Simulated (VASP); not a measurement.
Given:

```
CELL_PARAMETERS angstrom
      3.77750     0.00000     0.00000
      0.00000     3.77750     0.00000
      0.00000     0.00000     3.77750
ATOMIC_POSITIONS crystal
  Cu 0.00000 0.50000 0.50000
  Cu 0.50000 0.00000 0.50000
  Cu 0.50000 0.50000 0.00000
  Au 0.00000 0.00000 0.00000
```

Computed with PBE GGA, VASP's PBE PAW potentials (set 64) (plane waves; VASP 6.6.1). Run with 480 eV cut-off, 12×12×12 Γ-centred mesh, first-order Methfessel-Paxton smearing of 0.10 eV, potentials Cu Au.

Stress in GPa, positive for a compressed cell; the cube axes lie along x, y and z, and the ions stay on their sites.

| strain | σxx | σyy | σzz |
|---|---|---|---|
| none | 0.44 | 0.44 | 0.44 |
| εxx = +0.5 %, εyy = +0.5 % | -1.08 | -1.08 | -0.94 |
| εxx = -0.5 %, εyy = -0.5 % | 1.94 | 1.94 | 1.66 |
| εxx = +1.0 %, εyy = +1.0 % | -2.44 | -2.44 | -2.16 |
| εxx = -1.0 %, εyy = -1.0 % | 3.64 | 3.64 | 2.98 |
| εxx = +1.5 %, εyy = +1.5 % | -3.76 | -3.76 | -3.21 |
| εxx = -1.5 %, εyy = -1.5 % | 5.44 | 5.44 | 4.42 |
| εxx = +2.0 %, εyy = +2.0 % | -5.04 | -5.04 | -4.20 |
| εxx = -2.0 %, εyy = -2.0 % | 7.30 | 7.30 | 5.93 |

**Question.** Fit C11 and C12 to these rows, and predict the stress for εxx = -3.0 %, εyy = -3.0 %.

**Answer.** Least squares on Δσ_i = −C11 ε_i − C12 (ε_j + ε_k) over all components shown gives C11 = 180 GPa and C12 = 127 GPa, and so σxx, σyy, σzz = 9.65, 9.65, 8.07 GPa. The run gave 11.42, 11.42, 9.18 GPa; the difference holds the non-linear terms and numerical noise.

Left out are shears, moved atoms, failed runs and, from the fit, strains over 2.5 %.

The compound is Cu3Au in the L1_2 structure.
